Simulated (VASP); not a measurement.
# GaHBrCl: constrained RPA: how the levels kept from screening move one pair's Coulomb integrals

GaHBrCl, molecule in box, 4 atoms in the cell. PBE, constrained RPA for the effective Coulomb interaction; PAW potentials Cl_GW, Ga_d_GW, Br_GW, H_GW (PBE set).

Room added around the molecule (Å): 8; Target states: HOMO and LUMO; Empty bands asked for: 349; Cutoff of the response function (eV): 80.

## Input

INCAR.step1:
```
ENCUT = 420 ; PREC = Accurate
ISMEAR = -1 ; SIGMA = 0.02
LASPH = True ; EDIFF = 1E-7
GGA = PE ; ALGO = Normal
NELM = 150 ; LWAVE = True
LCHARG = False
```

INCAR.step2, as INCAR.step1 but for:
```
- NELM = 150
+ NELM = 40
+ NELMIN = 12
+ NBANDS = 363
+ LOPTICS = True
```

INCAR.step3:
```
ENCUT = 420 ; PREC = Accurate
ISMEAR = -1 ; SIGMA = 0.02
LASPH = True ; GGA = PE
ALGO = CRPA ; NBANDS = 364
ENCUTGW = 80 ; PRECFOCK = Fast
LOCALIZED_BASIS = BLOCH ; LWAVE = False
LCHARG = False ; NTARGET_STATES = 14 15
```

INCAR.step4, as INCAR.step3 but for:
```
+ NCRPA_BANDS = 14 15
```

INCAR.step5 to INCAR.step6 change the same tag again: NCRPA_BANDS = 13 14 15 16, 12 13 14 15 16 17.

KPOINTS:
```
k-points
0
Gamma
  1 1 1
```

POSCAR:
```
GaHBrCl
1.0
   11.0800000000      0.0000000000      0.0000000000
    0.0000000000     11.1200000000      0.0000000000
    0.0000000000      0.0000000000      9.4300000000
Cl Ga Br H
1 1 1 1
Direct
    0.3610243700      0.4972302100      0.4239819700
    0.5468817700      0.5208273400      0.4744591700
    0.6389756300      0.3598651000      0.5760180300
    0.6136055900      0.6401349000      0.4434517500
```

Commands (each step's output is kept before the next begins):
```
cat potpaw_PBE.64/Cl_GW/POTCAR potpaw_PBE.64/Ga_d_GW/POTCAR potpaw_PBE.64/Br_GW/POTCAR potpaw_PBE.64/H_GW/POTCAR > POTCAR
cp INCAR.step1 INCAR
mpirun -np 4 vasp_std > vasp.out
cp INCAR.step2 INCAR
mpirun -np 4 vasp_std > vasp.out
cp INCAR.step3 INCAR
mpirun -np 4 vasp_std > vasp.out
rm WFULL*.tmp
cp INCAR.step4 INCAR
mpirun -np 4 vasp_std > vasp.out
rm WFULL*.tmp
cp INCAR.step5 INCAR
mpirun -np 4 vasp_std > vasp.out
rm WFULL*.tmp
cp INCAR.step6 INCAR
mpirun -np 4 vasp_std > vasp.out
```

## Result

- Smallest screened Coulomb mean in the table (eV): 6.27
- Largest (eV): 6.34

The same integrals with different levels kept from screening:

| Transitions left out of the screening | Number of target states | Screened Coulomb mean (eV) | Screened exchange between states (eV) | Bare exchange between states (eV) |
|---|---|---|---|---|
| nothing | 2 | 6.27 | 0.05 | 0.06 |
| HOMO and LUMO (bands 14 to 15) | 2 | 6.27 | 0.05 | 0.06 |
| HOMO-1 to LUMO+1 (bands 13 to 16) | 2 | 6.30 | 0.05 | 0.06 |
| HOMO-2 to LUMO+2 (bands 12 to 17) | 2 | 6.34 | 0.05 | 0.06 |

Target levels:

| Band | Energy (eV) | Occupation |
|---|---|---|
| 14 | -6.83 | 1.00 |
| 15 | -2.08 | 0.00 |

VASP 6.6.1 took 216 s on 4 cores (AMD EPYC 7R13 (Zen 3)), a shared host.
